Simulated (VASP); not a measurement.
Consider the following.

```yaml
crystal:
  lattice:
    - [3.61782, 0.00000, 0.00000]
    - [-1.80891, 3.13313, 0.00000]
    - [0.00000, 0.00000, 6.01923]
  atoms:
    - { symbol: Hf, position: [0.00000, 0.00000, 0.00000] }
    - { symbol: S, position: [0.66667, 0.33333, 0.76395] }
    - { symbol: S, position: [0.33333, 0.66667, 0.23605] }
```

All values below come from PBE GGA, VASP's PBE PAW potentials (set 64) (plane waves; VASP 6.6.1). Settings: 300 eV cut-off, 6×6×3 Γ-centred mesh, Fermi-Dirac smearing of 0.010 eV, potentials Hf_pv S.

At this cut-off the stress carries a Pulay error, which pulls relaxed volumes low.

Q: Give the stress tensor in GPa (positive for a compressed cell).

A: 
```
2.78  0.00  0.00
0.00  2.78  0.00
0.00  0.00  3.23
```
The pressure is its mean diagonal, 2.93 GPa.

The structure comes from a computed database's HfS2 entry; how it stands against other phases isn't given here. The cell was not relaxed at this level.
